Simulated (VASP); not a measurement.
# InSb (F-43m) under a change of volume

How do the elastic response and the band edges of InSb follow a change of volume?

Main program and level: VASP 6.6.1; PBEsol; plane waves and PAW (In_d, Sb), in the first sound run; inputs show where later runs differ.

## Step 1: Starting point

Symmetry: F-43m, No. 216, cubic system. Conventional cell: a = 6.479 Å, b = 6.479 Å, c = 6.479 Å, α = 90.00°, β = 90.00°, γ = 90.00°. Nearest to In lie 4 Sb at 2.81 Å. Nearest to Sb lie 4 In at 2.81 Å. Farther neighbours are not listed.

## Step 2: Relax the crystal, PBEsol

The series starts from the cell that this level prefers, so that zero strain is near zero stress.

This step took 2 runs in a row; the last is shown.

Level: PBEsol; plane waves and PAW (In_d, Sb).

Contents of INCAR:

```
SYSTEM = InSb
PREC = Accurate
ENCUT = 450
EDIFF = 1E-07
NELM = 120
ISMEAR = 0
SIGMA = 0.02
LREAL = .FALSE.
ALGO = Normal
GGA = PS
NBANDS = 15
LASPH = .TRUE.
LORBIT = 11
LWAVE = .FALSE.
LCHARG = .FALSE.
KPAR = 16
IBRION = 2
NSW = 40
ISIF = 3
EDIFFG = -0.005
POTIM = 0.4
```

Contents of POSCAR:

```
InSb
1.0
    0.0000000000      3.2608859926      3.2608859926
    3.2608859926      0.0000000000      3.2608859926
    3.2608859926      3.2608859926      0.0000000000
In Sb
1 1
Direct
    0.0000000000      0.0000000000      0.0000000000
    0.2500000000      0.2500000000      0.2500000000
```

Contents of KPOINTS:

```
Automatic mesh
0
Gamma
8 8 8
0 0 0
```

PAW data sets: In_d and Sb (PBE family, release 64).

On the command line:

```bash
$ mpirun -np 16 vasp_std
```

Log:

```text
[banner, memory and clock lines left out]
running   16 mpi-ranks, on    1 nodes
[...]
|                                                                             |
|           W    W    AA    RRRRR   N    N  II  N    N   GGGG   !!!           |
|           W    W   A  A   R    R  NN   N  II  NN   N  G    G  !!!           |
|           W    W  A    A  R    R  N N  N  II  N N  N  G       !!!           |
|           W WW W  AAAAAA  RRRRR   N  N N  II  N  N N  G  GGG   !            |
|           WW  WW  A    A  R   R   N   NN  II  N   NN  G    G                |
|           W    W  A    A  R    R  N    N  II  N    N   GGGG   !!!           |
|                                                                             |
|     For optimal performance we recommend to set                             |
|       NCORE = 2 up to number-of-cores-per-socket                            |
|     NCORE specifies how many cores store one orbital (NPAR=cpu/NCORE).      |
|     This setting can greatly improve the performance of VASP for DFT.       |
[...]
|     You enforced a specific xc type in the INCAR file but a different       |
|     [... a line on the potential file left out ...]
|     I HOPE YOU KNOW WHAT YOU ARE DOING!                                     |
|                                                                             |

 LDA part: xc-table for (Slater+PW92), standard interpolation
 POSCAR, INCAR and KPOINTS ok, starting setup
[...]
entering main loop
       N       E                     dE             d eps       ncg     rms          rms(c)
DAV:   1     0.109302008138E+03    0.10930E+03   -0.73916E+03   870   0.106E+03
DAV:   2    -0.525982121484E+00   -0.10983E+03   -0.10683E+03   919   0.277E+02
DAV:   3    -0.763874222157E+01   -0.71128E+01   -0.70817E+01  1108   0.755E+01
DAV:   4    -0.782722606881E+01   -0.18848E+00   -0.18838E+00  1080   0.143E+01
[...]
DAV:  11    -0.769585218264E+01   -0.21065E-04   -0.36290E-05   975   0.516E-02    0.226E-02
DAV:  12    -0.769585279660E+01   -0.61397E-06   -0.13049E-06  1070   0.963E-03    0.597E-03
DAV:  13    -0.769585275064E+01    0.45963E-07   -0.60730E-07  1024   0.604E-03
   1 F= -.76958528E+01 E0= -.76958226E+01  d E =-.769585E+01
[...]
reached required accuracy - stopping structural energy minimisation
```

Wall time 5.8 s (16 MPI ranks of Intel Xeon 6975P-C (Granite Rapids), shared host); peak memory 3.1 GiB; 57 s of CPU time.

Lines that name or quote the potential files are left out of all logs, and their timing lines are given in words.

OUTCAR, selected parts (step 2):

```text
  Total       -0.0015933     -0.0015933     -0.0015933     -0.0000000      0.0000000     -0.0000000
  in kB       -0.0368094     -0.0368094     -0.0368094     -0.0000000      0.0000000     -0.0000000
  external PRESSURE =      -0.0368094 kB  Pullay stress =       0.0000000 kB

 POSITION                                       TOTAL-FORCE (eV/Angst)
 -----------------------------------------------------------------------------------
      0.00000      0.00000      0.00000        -0.000000     -0.000000      0.000000
      1.63044      1.63044      1.63044         0.000000      0.000000     -0.000000
 -----------------------------------------------------------------------------------
    total drift:                               -0.000000     -0.000000     -0.000000

  FREE ENERGIE OF THE ION-ELECTRON SYSTEM (eV)
  ---------------------------------------------------
  free  energy   TOTEN  =        -7.6958527506 eV

  energy  without entropy=       -7.6957924919  energy(sigma->0) =       -7.69582262

 reached required accuracy - stopping structural energy minimisation

[... 3 further parts left out ...]
[key lines of the parts left out:]
E-fermi :   4.7638
```

Numbers from this step:

- energy(sigma→0) of the program: -7.6958 eV
- stress, compression positive: xx, yy, zz 0.00, 0.00, 0.00 GPa
- volume: 69.348 Å³
- ionic steps: 1

## Step 3: Relax at fixed volume, PBEsol

One member in full: the volume is scaled by 0.955, and the cell is held.

Level: PBEsol; plane waves and PAW (In_d, Sb).

INCAR: that of step 2 with these lines changed.

```diff
@@ -15,7 +15,8 @@
 LCHARG = .FALSE.
-KPAR = 16
+KPAR = 4
 IBRION = 2
 NSW = 40
-ISIF = 3
-EDIFFG = -0.005
+ISIF = 2
+EDIFFG = -0.004
 POTIM = 0.4
+MAXMIX = 40
```

Contents of POSCAR:

```
InSb
1.0
    0.0000000000      3.2112200918      3.2112200918
    3.2112200918      0.0000000000      3.2112200918
    3.2112200918      3.2112200918      0.0000000000
In Sb
1 1
Direct
    0.0000000000      0.0000000000      0.0000000000
    0.2500000000      0.2500000000      0.2500000000
```

KPOINTS is that of step 2.

On the command line:

```bash
$ mpirun -np 4 vasp_std
```

Log:

```text
[banner, memory and clock lines left out]
running    4 mpi-ranks, on    1 nodes
[...]
[... a notice as in an earlier step ...]

 LDA part: xc-table for (Slater+PW92), standard interpolation
 POSCAR, INCAR and KPOINTS ok, starting setup
[...]
entering main loop
       N       E                     dE             d eps       ncg     rms          rms(c)
DAV:   1     0.105695245410E+03    0.10570E+03   -0.72900E+03   870   0.107E+03
DAV:   2    -0.124317875172E+01   -0.10694E+03   -0.10401E+03   954   0.273E+02
DAV:   3    -0.764320341874E+01   -0.64000E+01   -0.63755E+01  1115   0.721E+01
DAV:   4    -0.781980069750E+01   -0.17660E+00   -0.17652E+00  1124   0.140E+01
[...]
DAV:  12    -0.767523404475E+01   -0.69617E-06   -0.11793E-06  1140   0.659E-03    0.539E-03
DAV:  13    -0.767523383558E+01    0.20917E-06   -0.37078E-07  1024   0.396E-03    0.229E-03
DAV:  14    -0.767523384409E+01   -0.85108E-08   -0.18812E-08   834   0.190E-03
   1 F= -.76752338E+01 E0= -.76752037E+01  d E =-.767523E+01
[...]
reached required accuracy - stopping structural energy minimisation
```

The job ended after 6.6 s (4 MPI ranks; peak memory 0.7 GiB; 17 s of CPU time).

Parts of OUTCAR (step 3):

```text
  Total        0.9124140      0.9124140      0.9124140      0.0000000      0.0000000      0.0000000
  in kB       22.0730483     22.0730483     22.0730483      0.0000000      0.0000000      0.0000000
  external PRESSURE =      22.0730483 kB  Pullay stress =       0.0000000 kB

 POSITION                                       TOTAL-FORCE (eV/Angst)
 -----------------------------------------------------------------------------------
      0.00000      0.00000      0.00000         0.000000      0.000000      0.000000
      1.60561      1.60561      1.60561        -0.000000     -0.000000     -0.000000
 -----------------------------------------------------------------------------------
    total drift:                                0.000000      0.000000      0.000000

  FREE ENERGIE OF THE ION-ELECTRON SYSTEM (eV)
  ---------------------------------------------------
  free  energy   TOTEN  =        -7.6752338441 eV

  energy  without entropy=       -7.6751735854  energy(sigma->0) =       -7.67520371

[... 2 parts as in an earlier step ...]

[... 2 further parts left out ...]
[key lines of the parts left out:]
E-fermi :   5.2527
```

Numbers from this step:

```
energy(sigma→0) of the program : -7.6752 eV
stress, compression positive   : xx, yy, zz 2.21, 2.21, 2.21 GPa
ionic steps                    : 1
```

## Step 4: Band edges, TB-mBJ with spin-orbit coupling

Short lines in KPOINTS_OPT sample the zone centre along and across the axis, for masses, and the other valleys.

Level: TB-mBJ, spin-orbit coupling; plane waves and PAW (In_d, Sb).

Contents of INCAR:

```
SYSTEM = InSb
PREC = Accurate
ENCUT = 450
EDIFF = 1E-06
NELM = 150
ISMEAR = 0
SIGMA = 0.02
LREAL = .FALSE.
ALGO = Normal
METAGGA = MBJ
LASPH = .TRUE.
LNONCOLLINEAR = .TRUE.
MAGMOM = 0 0 0 0 0 0
NBANDS = 28
GGA_COMPAT = .FALSE.
LSORBIT = .TRUE.
LWAVE = .FALSE.
LCHARG = .FALSE.
KPAR = 4
```

POSCAR is that of step 3.

Contents of KPOINTS:

```
Automatic mesh
0
Gamma
6 6 6
0 0 0
```

Contents of KPOINTS_OPT:

```
Line mode
6
Line-mode
Reciprocal
  0.00000000   0.00000000   0.00000000
  0.02555408   0.02555408   0.00000000

  0.00000000   0.00000000   0.00000000
 -0.00000000  -0.02555408  -0.02555408

  0.31000000   0.31000000   0.00000000
  0.50000000   0.50000000   0.00000000

  0.00000000   0.31000000   0.31000000
  0.00000000   0.50000000   0.50000000

  0.45000000   0.45000000   0.45000000
  0.50000000   0.50000000   0.50000000

  0.45000000   0.00000000   0.00000000
  0.50000000   0.00000000   0.00000000

  0.42500000   0.42500000   0.00000000
  0.42500000   0.45055408   0.02555408

  0.50000000   0.50000000   0.50000000
  0.48193054   0.51806946   0.50000000
```

On the command line:

```bash
$ mpirun -np 4 vasp_ncl
```

Log:

```text
[banner, memory and clock lines left out]
running    4 mpi-ranks, on    1 nodes
[...]
[... a notice as in an earlier step ...]

 LDA part: xc-table for (None), standard interpolation
 POSCAR, INCAR and KPOINTS ok, starting setup
[...]
entering main loop
       N       E                     dE             d eps       ncg     rms          rms(c)
DAV:   1     0.733775351937E+03    0.73378E+03   -0.70420E+03  1232   0.119E+03
DAV:   2     0.600196652131E+03   -0.13358E+03   -0.12939E+03  1272   0.317E+02
DAV:   3     0.588213032652E+03   -0.11984E+02   -0.11793E+02  1532   0.113E+02
DAV:   4     0.587744012935E+03   -0.46902E+00   -0.46812E+00  1540   0.241E+01
[...]
DAV:  32     0.589379365711E+03    0.16215E-05   -0.10585E-09   652   0.289E-04    0.860E-05
DAV:  33     0.589379348437E+03   -0.17274E-04   -0.93247E-10   652   0.273E-04    0.130E-04
DAV:  34     0.589379349295E+03    0.85832E-06   -0.63870E-10   652   0.224E-04
   1 F= 0.58937935E+03 E0= 0.58937935E+03  d E =-.715530E-18  mag=     0.0000     0.0000     0.0000
 Start KPOINTS_OPT (optional k-point list driver)
k-point batch [1-22\48]
       N       E                     dE             ncg
DAV:   1     0.146115377495E+04   -0.27042E+04     1232
DAV:   2    -0.148630542375E+04   -0.29475E+04     1292
DAV:   3    -0.180553651507E+04   -0.31923E+03     1544
DAV:   4    -0.182001480375E+04   -0.14478E+02     1544
[...]
DAV:   8    -0.182110200422E+04   -0.21174E-04     1852
DAV:   9    -0.182110200529E+04   -0.10703E-05     1064
DAV:  10    -0.182110200546E+04   -0.16926E-06      892
[...]
k-point batch [45-48\48]
       N       E                     dE             ncg
DAV:   1     0.811442684890E+04   -0.14541E+04      224
DAV:   2     0.757954534342E+04   -0.53488E+03      232
DAV:   3     0.752450143406E+04   -0.55044E+02      280
DAV:   4     0.752231054581E+04   -0.21909E+01      256
DAV:   5     0.752207786564E+04   -0.23268E+00      448
DAV:   6     0.752207677510E+04   -0.10905E-02      272
DAV:   7     0.752207671596E+04   -0.59141E-04      408
DAV:   8     0.752207671375E+04   -0.22067E-05      360
DAV:   9     0.752207671371E+04   -0.38632E-07      164
```

Run time: 95 s. Hardware: 4 MPI ranks; peak memory 1.6 GiB.

From OUTCAR (step 4):

```text
  LATTYP: Found a face centered cubic cell.
 ALAT       =     6.4224401836

 Subroutine GETGRP returns: Found 24 space group operations
 (whereof 24 operations were pure point group operations)

The static configuration has the point symmetry T_d .

 Found     22 irreducible k-points:

   k-points           NKPTS =     22   k-points in BZ     NKDIM =     22   number of bands    NBANDS=     28

   dimension x,y,z NGX =    32 NGY =   32 NGZ =   32
   dimension x,y,z NGXF=    64 NGYF=   64 NGZF=   64

   ENCUT  =  450.0 eV  33.07 Ry    5.75 a.u.   7.86  7.86  7.86*2*pi/ulx,y,z

   NELECT =      18.0000    total number of electrons

 E-fermi :   5.6935

 k-point     1 :       0.0000    0.0000    0.0000
  band No.  band energies     occupation
    ...
     14       4.8719      1.00000
     15       5.5793      1.00000
     16       5.5793      1.00000
     17       5.5793      1.00000
     18       5.5793      1.00000
     19       6.0171      0.00000
     20       6.0171      0.00000
     21       8.3540      0.00000
     22       8.3540      0.00000
     23       8.7317      0.00000
    ...

 k-point     2 :       0.1667    0.0000    0.0000
  band No.  band energies     occupation
    ...
     14       3.1228      1.00000
     15       4.8000      1.00000
     16       4.8000      1.00000
     17       5.2446      1.00000
     18       5.2520      1.00000
     19       6.9036      0.00000
     20       6.9036      0.00000
     21       8.9333      0.00000
     22       8.9333      0.00000
     23       9.1766      0.00000
    ...

  Total      -45.6462132    -45.6462132    -45.6462132      0.0000000      0.0000000     -0.0000000
  in kB    -1104.2696199  -1104.2696199  -1104.2696199      0.0000000      0.0000000     -0.0000000
  external PRESSURE =   -1104.2696199 kB  Pullay stress =       0.0000000 kB

 POSITION                                       TOTAL-FORCE (eV/Angst)
 -----------------------------------------------------------------------------------
      0.00000      0.00000      0.00000        -0.000000     -0.000000     -0.000000
      1.60561      1.60561      1.60561         0.000000      0.000000      0.000000
 -----------------------------------------------------------------------------------
    total drift:                                0.000000      0.000000      0.000000

  FREE ENERGIE OF THE ION-ELECTRON SYSTEM (eV)
  ---------------------------------------------------
  free  energy   TOTEN  =       589.3793492952 eV

  energy  without entropy=      589.3793492952  energy(sigma->0) =      589.37934930

 Spin-Orbit-Coupling matrix elements
 Ion:    1  E_soc:     -0.0706784
 Ion:    2  E_soc:     -0.1221951

[... 1 part as in an earlier step ...]

[... 7 further parts left out ...]
```

## Step 5: Band edges, r2SCAN

Short lines in KPOINTS_OPT sample the zone centre along and across the axis, for masses, and the other valleys.

Level: r2SCAN; plane waves and PAW (In_d, Sb).

Contents of INCAR:

```
SYSTEM = InSb
PREC = Accurate
ENCUT = 450
EDIFF = 1E-06
NELM = 100
ISMEAR = 0
SIGMA = 0.02
LREAL = .FALSE.
ALGO = Normal
METAGGA = R2SCAN
LASPH = .TRUE.
NBANDS = 14
LWAVE = .FALSE.
LCHARG = .FALSE.
KPAR = 4
```

POSCAR is that of step 4.

KPOINTS is that of step 4.

KPOINTS_OPT is that of step 4.

On the command line:

```bash
$ mpirun -np 4 vasp_std
```

Log:

```text
[... set-up lines as in an earlier step ...]
 entering main loop
       N       E                     dE             d eps       ncg     rms          rms(c)
DAV:   1     0.681132510352E+02    0.68113E+02   -0.75199E+03   448   0.119E+03
DAV:   2    -0.442302559861E+02   -0.11234E+03   -0.10940E+03   472   0.290E+02
DAV:   3    -0.515736239232E+02   -0.73434E+01   -0.73152E+01   598   0.840E+01
DAV:   4    -0.517689211194E+02   -0.19530E+00   -0.19524E+00   542   0.155E+01
[...]
DAV:  12    -0.487083454336E+02    0.68010E-05   -0.58078E-06   562   0.400E-02    0.132E-02
DAV:  13    -0.487083443844E+02    0.10491E-05   -0.64208E-06   520   0.414E-02    0.147E-02
DAV:  14    -0.487083440072E+02    0.37720E-06   -0.23733E-07   266   0.603E-03
   1 F= -.48708344E+02 E0= -.48708344E+02  d E =-.628262E-23
 Start KPOINTS_OPT (optional k-point list driver)
k-point batch [1-16\48]
       N       E                     dE             ncg
DAV:   1     0.633268851818E+03   -0.17003E+04      448
DAV:   2    -0.120957435692E+04   -0.18428E+04      460
DAV:   3    -0.134183963729E+04   -0.13227E+03      586
DAV:   4    -0.134562060223E+04   -0.37810E+01      544
DAV:   5    -0.134575050025E+04   -0.12990E+00      612
DAV:   6    -0.134575361435E+04   -0.31141E-02      566
DAV:   7    -0.134575376325E+04   -0.14891E-03      714
DAV:   8    -0.134575376432E+04   -0.10686E-05      296
DAV:   9    -0.134575376447E+04   -0.14725E-06      248
[...]
k-point batch [33-48\48]
       N       E                     dE             ncg
DAV:   1     0.373324289916E+03   -0.69212E+04      454
DAV:   2    -0.139473190414E+04   -0.17681E+04      472
DAV:   3    -0.151122273696E+04   -0.11649E+03      568
DAV:   4    -0.151444705749E+04   -0.32243E+01      658
DAV:   6    -0.151460390354E+04   -0.39015E-02      654
DAV:   7    -0.151460406398E+04   -0.16045E-03      716
DAV:   8    -0.151460406629E+04   -0.23044E-05      518
DAV:   9    -0.151460406644E+04   -0.15271E-06      446
```

It took 15 s on 4 MPI ranks; peak memory 0.75 GiB.

From OUTCAR (step 5):

```text
  Total        1.3081812      1.3081812      1.3081812      0.0000000      0.0000000     -0.0000000
  in kB       31.6474171     31.6474171     31.6474171      0.0000000      0.0000000     -0.0000000
  external PRESSURE =      31.6474171 kB  Pullay stress =       0.0000000 kB

  FREE ENERGIE OF THE ION-ELECTRON SYSTEM (eV)
  ---------------------------------------------------
  free  energy   TOTEN  =       -48.7083440072 eV

  energy  without entropy=      -48.7083440072  energy(sigma->0) =      -48.70834401

[... 2 parts as in an earlier step ...]

[... 2 further parts left out ...]
[key lines of the parts left out:]
E-fermi :   5.3490
```

Numbers from this step:

| Property | Result |
| --- | --- |
| energy(sigma→0) of the program | -48.7083 eV |
| stress, compression positive | xx, yy, zz 3.16, 3.16, 3.16 GPa |

The run ends at a pressure of 3.16 GPa.

[end of part 1 of 2]

[Lines on the potential files, build, host, timing and source positions are cut from VASP's logs without a mark.]

[Logs are printed without paths, hosts, clocks, repeated set-up lines and the standing remarks that a program may print on its own settings, such as how far it seeks lower states.]

[Hosts, paths, dates, database ids (printed as entryN), source tags and the programs' standing remarks are cut or masked in the printed files.]

[In band tables of VASP the shares of atoms and orbitals are scaled to a sum of 1 inside the atoms' spheres.]
